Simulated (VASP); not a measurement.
# NbW (Fm-3m) in VASP: further runs, part 3 of 3

VASP 6.6.1. Earlier steps stand in the parts before.

## (4) Single point, RPBE

Input file INCAR:

```
SYSTEM = NbW
ALGO = Normal
EDIFF = 1E-6
ENCUT = 500
GGA = RP
GGA_COMPAT = .FALSE.
ISIF = 2
ISMEAR = -1
LASPH = .TRUE.
LCHARG = .FALSE.
LREAL = .FALSE.
LWAVE = .FALSE.
NBANDS = 20
NELM = 120
PREC = Accurate
SIGMA = 0.05
```

Input file KPOINTS:

```
k-points
0
G
  5 5 5
  0 0 0
```

Input file POSCAR:

```
NbW
1.0
    0.0000000000      2.6793400000      2.6793400000
    2.6793400000      0.0000000000      2.6793400000
    2.6793400000      2.6793400000      0.0000000000
Nb W
1 1
Direct
    0.0000000000      0.0000000000      0.0000000000
    0.5000000000      0.5000000000      0.5000000000
```

Potentials or basis: VASP PAW PBE potentials, release 64 (Nb_sv, W_sv).

Run with:

```
cat potpaw_PBE.64/Nb_sv/POTCAR potpaw_PBE.64/W_sv/POTCAR > POTCAR
mpirun -np 1 vasp_std > vasp.out
```

OUTCAR:

```text
SYSTEM = NbW
   EDIFF = 1E-6
   ENCUT = 500
   GGA = RP
   ISIF = 2
   ISMEAR = -1
   LASPH = .TRUE.
   LREAL = .FALSE.
   NELM = 120
   PREC = Accurate

 ion  position               nearest neighbor table
   1  0.000  0.000  0.000-   2 2.68   2 2.68   2 2.68   2 2.68   2 2.68   2 2.68
   2  0.500  0.500  0.500-   1 2.68   1 2.68   1 2.68   1 2.68   1 2.68   1 2.68

  LATTYP: Found a face centered cubic cell.
 ALAT       =     5.3586800000

  Lattice vectors:

 A1 = (   0.0000000000,   2.6793400000,   2.6793400000)
 A2 = (   2.6793400000,   0.0000000000,   2.6793400000)
 A3 = (   2.6793400000,   2.6793400000,   0.0000000000)

Analysis of symmetry for initial positions (statically):
=====================================================================
 Subroutine PRICEL returns:
 Original cell was already a primitive cell.

 Routine SETGRP: Setting up the symmetry group for a
 face centered cubic supercell.

 Subroutine GETGRP returns: Found 48 space group operations
 (whereof 48 operations were pure point group operations)
 out of a pool of 48 trial point group operations.

The static configuration has the point symmetry O_h .

Analysis of symmetry for dynamics (positions and initial velocities):
=====================================================================
 Subroutine PRICEL returns:
 Original cell was already a primitive cell.

 Routine SETGRP: Setting up the symmetry group for a
 face centered cubic supercell.

 Subroutine GETGRP returns: Found 48 space group operations
 (whereof 48 operations were pure point group operations)
 out of a pool of 48 trial point group operations.

The dynamic configuration has the point symmetry O_h .

 Subroutine INISYM returns: Found 48 space group operations
 (whereof 48 operations are pure point group operations),
 and found     1 'primitive' translations

----------------------------------------------------------------------------------------

                                     Primitive cell

  volume of cell :      38.4692

  direct lattice vectors                    reciprocal lattice vectors
     0.000000000  2.679340000  2.679340000    -0.186613121  0.186613121  0.186613121
     2.679340000  0.000000000  2.679340000     0.186613121 -0.186613121  0.186613121
     2.679340000  2.679340000  0.000000000     0.186613121  0.186613121 -0.186613121

  length of vectors
     3.789158966  3.789158966  3.789158966     0.323223407  0.323223407  0.323223407

  position of ions in fractional coordinates (direct lattice)
     0.000000000  0.000000000  0.000000000
     0.500000000  0.500000000  0.500000000

  ion indices of the primitive-cell ions
   primitive index   ion index
                 1           1
                 2           2

----------------------------------------------------------------------------------------

 KPOINTS: k-points

Automatic generation of k-mesh.
 Grid dimensions read from file:
 generate k-points for:    5    5    5

 Generating k-lattice:

  Cartesian coordinates                     Fractional coordinates (reciprocal lattice)
    -0.037322624  0.037322624  0.037322624     0.200000000  0.000000000  0.000000000
     0.037322624 -0.037322624  0.037322624     0.000000000  0.200000000  0.000000000
     0.037322624  0.037322624 -0.037322624     0.000000000  0.000000000  0.200000000

  Length of vectors
     0.064644681  0.064644681  0.064644681

  Shift w.r.t. Gamma in fractional coordinates (k-lattice)
     0.000000000  0.000000000  0.000000000

 Subroutine IBZKPT returns following result:
 ===========================================

 Found     10 irreducible k-points:

 Following reciprocal coordinates:
            Coordinates               Weight
  0.000000  0.000000  0.000000      1.000000
  0.200000  0.000000  0.000000      8.000000
  0.400000  0.000000  0.000000      8.000000
  0.200000  0.200000  0.000000      6.000000
  0.400000  0.200000  0.000000     24.000000
 -0.400000  0.200000  0.000000     24.000000
 -0.200000  0.200000  0.000000     12.000000
  0.400000  0.400000  0.000000      6.000000
 -0.400000  0.400000  0.000000     12.000000
 -0.400000  0.400000  0.200000     24.000000
   k-points           NKPTS =     10   k-points in BZ     NKDIM =     10   number of bands    NBANDS=     20
   number of dos      NEDOS =    301   number of ions     NIONS =      2
   total plane-waves  NPLWV =  21952
   dimension x,y,z NGX =    28 NGY =   28 NGZ =   28
   dimension x,y,z NGXF=    56 NGYF=   56 NGZF=   56
   ions per type =               1   1
   NGX,Y,Z   is equivalent  to a cutoff of  12.28, 12.28, 12.28 a.u.
   NGXF,Y,Z  is equivalent  to a cutoff of  24.57, 24.57, 24.57 a.u.
 SYSTEM =  NbW
   PREC   = accura    normal or accurate (medium, high low for compatibility)
   ISTART =      0    job   : 0-new  1-cont  2-samecut
   ICHARG =      2    charge: 1-file 2-atom 10-const
   ISPIN  =      1    spin polarized calculation?
   LNONCOLLINEAR =      F non collinear calculations
   LSORBIT =      F    spin-orbit coupling
   LASPH  =      T    aspherical Exc in radial PAW
   ENCUT  =  500.0 eV  36.75 Ry    6.06 a.u.   6.91  6.91  6.91*2*pi/ulx,y,z
   NELM   =    120;   NELMIN=  2; NELMDL= -5     # of ELM steps
   EDIFF  = 0.1E-05   stopping-criterion for ELM
   LREAL  =      F    real-space projection
   EDIFFG = 0.1E-04   stopping-criterion for IOM
   NSW    =      0    number of steps for IOM
   IBRION =     -1    ionic relax: 0-MD 1-quasi-New 2-CG
   NFREE  =      0    steps in history (QN), initial steepest desc. (CG)
   ISIF   =      2    stress and relaxation
   ISYM   =      2    0-nonsym 1-usesym 2-fastsym
   POTIM  = 0.5000    time-step for ionic-motion
   TEBEG  =    0.0;   TEEND  =   0.0 temperature during run
   PSTRESS=    0.0 pullay stress
   NELECT =      27.0000    total number of electrons
   NUPDOWN=      -1.0000    fix difference up-down
   EMIN   =  10.00;   EMAX   =-10.00  energy-range for DOS
   EFERMI =   0.00;   METHOD = LEGACY
   ISMEAR =    -1;   SIGMA  =   0.05  broadening in eV -4-tet -1-fermi 0-gaus
   EFERMI_NEDOS =   21; number of points for ismear=-14 and -15
   IALGO  =     38    algorithm
   IMIX   =      4    mixing-type and parameters
     AMIX     =   0.40;   BMIX     =  1.00
     AMIX_MAG =   1.60;   BMIX_MAG =  1.00
  volume/ion in A,a.u.               =      19.23       129.80
  Fermi-wavevector in a.u.,A,eV,Ry     =   1.454872  2.749310 28.798825  2.116654
  Thomas-Fermi vector in A             =   2.571973
   LORBIT       =      0    0 simple, 1 ext, 2 COOP (PROOUT), +10 PAW based schemes
   GGA     = RP    functional components
   LHFCALC =     F    Hartree Fock is set to
   AEXX    =    0.0000 exact exchange contribution
   IVDW    =     0    specifies the selected vdW correction
   LEPSILON=     F    determine dielectric tensor
   LRPA    =     F    only Hartree local field effects (RPA)
 non-spin polarized calculation
  energy-cutoff  :      500.00
  volume of cell :       38.47
 maximum number of plane-waves:       990
   NGX = 13   NGY = 13   NGZ = 13

 number of electron      27.0000002 magnetization

 Free energy of the ion-electron system (eV)
  ---------------------------------------------------
  ext. energy  EPLUGINS =         0.00000000
  ---------------------------------------------------
  free energy    TOTEN  =       -19.79017936 eV

  energy without entropy =      -19.77861553  energy(sigma->0) =      -19.78439744

 E-fermi :   9.4965     XC(G=0): -12.1818

 val. band max:        9.4077502409   @ k =   0.4000   0.4000   0.0000
 cond. band min:       9.5706829661   @ k =  -0.4000   0.2000   0.0000
 fundamental gap:      0.1629327252
 Fermi energy:         9.4964986216

 k-point     1 :       0.0000    0.0000    0.0000
  band No.  band energies     occupation
      1     -64.1559      2.00000
      2     -45.0385      2.00000
      3     -28.4050      2.00000
      4     -28.4050      2.00000
      5     -28.4050      2.00000
      6     -21.0699      2.00000
[... 12 lines left out ...]
     19      17.1002      0.00000
     20      17.1002      0.00000
[... 185 lines left out ...]
 k-point    10 :      -0.4000    0.4000    0.2000
  band No.  band energies     occupation
      1     -64.1532      2.00000
      2     -45.0330      2.00000
      3     -28.4570      2.00000
      4     -28.4560      2.00000
      5     -28.4049      2.00000
      6     -21.1723      2.00000
[... 12 lines left out ...]
     19      13.5279      0.00000
     20      15.1170      0.00000

------------------------ aborting loop because EDIFF is reached ----------------------------------------

  FORCE on cell =-STRESS in cart. coord.  units (eV):
  Direction    XX          YY          ZZ          XY          YZ          ZX
  --------------------------------------------------------------------------------------
  -------------------------------------------------------------------------------------
  Total        0.4855208      0.4855208      0.4855208     -0.0000000     -0.0000000      0.0000000
  in kB       20.2211073     20.2211073     20.2211073     -0.0000000     -0.0000000      0.0000000
  external PRESSURE =      20.2211073 kB  Pullay stress =       0.0000000 kB

 VOLUME and BASIS-vectors are now :
 -----------------------------------------------------------------------------
  energy-cutoff  :      500.00
  volume of cell :       38.47
      direct lattice vectors                 reciprocal lattice vectors
     0.000000000  2.679340000  2.679340000    -0.186613121  0.186613121  0.186613121
     2.679340000  0.000000000  2.679340000     0.186613121 -0.186613121  0.186613121
     2.679340000  2.679340000  0.000000000     0.186613121  0.186613121 -0.186613121

 POSITION                                       TOTAL-FORCE (eV/Angst)
 -----------------------------------------------------------------------------------
      0.00000      0.00000      0.00000         0.000000      0.000000      0.000000
      2.67934      2.67934      2.67934        -0.000000     -0.000000     -0.000000
 -----------------------------------------------------------------------------------
    total drift:                                0.000000      0.000000      0.000000

  FREE ENERGIE OF THE ION-ELECTRON SYSTEM (eV)
  ---------------------------------------------------
  free  energy   TOTEN  =       -19.7901793556 eV

  energy  without entropy=      -19.7786155306  energy(sigma->0) =      -19.78439744
```

OSZICAR:

```text
N       E                     dE             d eps       ncg     rms          rms(c)
DAV:   1     0.303459287863E+03    0.30346E+03   -0.15195E+04   400   0.140E+03
DAV:   2    -0.620590427035E+01   -0.30967E+03   -0.30253E+03   444   0.507E+02
DAV:   3    -0.197255809387E+02   -0.13520E+02   -0.12861E+02   588   0.932E+01
DAV:   4    -0.204620806696E+02   -0.73650E+00   -0.73242E+00   608   0.176E+01
DAV:   5    -0.204761036339E+02   -0.14023E-01   -0.14016E-01   596   0.240E+00    0.160E+01
DAV:   6    -0.198612639170E+02    0.61484E+00   -0.11842E+00   516   0.994E+00    0.616E+00
DAV:   7    -0.197848195712E+02    0.76444E-01   -0.54060E-01   668   0.631E+00    0.123E+00
DAV:   8    -0.197886127178E+02   -0.37931E-02   -0.35135E-02   504   0.131E+00    0.697E-01
DAV:   9    -0.197905107821E+02   -0.18981E-02   -0.15633E-02   440   0.117E+00    0.145E-01
DAV:  10    -0.197902082945E+02    0.30249E-03   -0.17204E-03   540   0.373E-01    0.623E-02
DAV:  11    -0.197901824239E+02    0.25871E-04   -0.74276E-05   484   0.997E-02    0.202E-02
DAV:  12    -0.197901799792E+02    0.24447E-05   -0.57141E-06   472   0.210E-02    0.560E-03
DAV:  13    -0.197901793556E+02    0.62366E-06   -0.72624E-07   232   0.896E-03
   1 F= -.19790179E+02 E0= -.19784397E+02  d E =-.115638E-01
```

It took 6.4 s on 1 thread of AMD EPYC 9R45 (Zen 5), shared host; peak memory 0.13 GiB.

Results:

```yaml
Free_energy: -19.7902 eV
Pressure: 2.0 GPa
```

Caveat: the k points lie up to 0.41 Å⁻¹ apart; the PAW data sets were made with another functional, which shifts forces and pressure a little; spin-orbit coupling is left out, which moves the levels of the heavy elements.

## (5) Single point, revPBE

Input file INCAR:

```
  PREC = Accurate
  ENCUT = 500
  EDIFF = 1E-6
  ISMEAR = -1
  SIGMA = 0.05
  LREAL = False
  LASPH = True
  NELM = 120
  ALGO = Normal
  ISIF = 2
  LWAVE = False
  LCHARG = False
  GGA = RE
  NBANDS = 20
  GGA_COMPAT = False
```

Input file KPOINTS:

```
Automatic mesh
0
Gamma
  5 5 5
```

POSCAR is that of step 4.

Run with:

```
cat potpaw_PBE.64/Nb_sv/POTCAR potpaw_PBE.64/W_sv/POTCAR > POTCAR
mpirun -np 1 vasp_std > vasp.out
```

Wall time 6.3 s (1 thread of AMD EPYC 9R45 (Zen 5), shared host); peak memory 0.13 GiB.

Results (log left out):

```yaml
Free_energy: -20.0067 eV
Pressure: 1.3 GPa
```

Levels at points of the mesh, in eV from the Fermi level:
| k point | band 11 | band 12 | band 13 | band 14 | band 15 | band 16 | band 17 | band 18 |
| --- | --- | --- | --- | --- | --- | --- | --- | --- |
| (0.00, 0.00, 0.00) | -3.40 | -3.00 | -3.00 | -3.00 | 5.01 | 5.01 | 5.01 | 7.52 |

Caveat: the k points lie up to 0.41 Å⁻¹ apart; the PAW data sets were made with another functional, which shifts forces and pressure a little; spin-orbit coupling is left out, which moves the levels of the heavy elements.

## (6) Summary

| level | cutoff (eV) | grid for exact exchange (PRECFOCK) | share of exact exchange | screening parameter | gap on the mesh (eV) | pressure (GPa) |
| --- | --- | --- | --- | --- | --- | --- |
| PBE-based screened hybrid | 400 | Normal | 0.25 | 0.3 1/Å | none | -5.2 |
| PBE | 500 | - | - | - | none | -0.7 |
| RPBE | 500 | - | - | - | none | 2.0 |
| revPBE | 500 | - | - | - | none | 1.3 |

Alike in all rows: task single point; potentials or basis VASP PAW PBE potentials, release 64 (Nb_sv, W_sv); no spin polarisation; cell as given; k mesh 5 × 5 × 5; smearing fermi-dirac 0.05 eV.

Caveats: all runs use coarse meshes; spin-orbit coupling is left out, which moves the levels of the heavy elements; the PAW data sets were made with another functional, which shifts forces and pressure a little (some runs).

Total energies depend on the potentials used, so only differences within one code and one set of settings carry meaning.
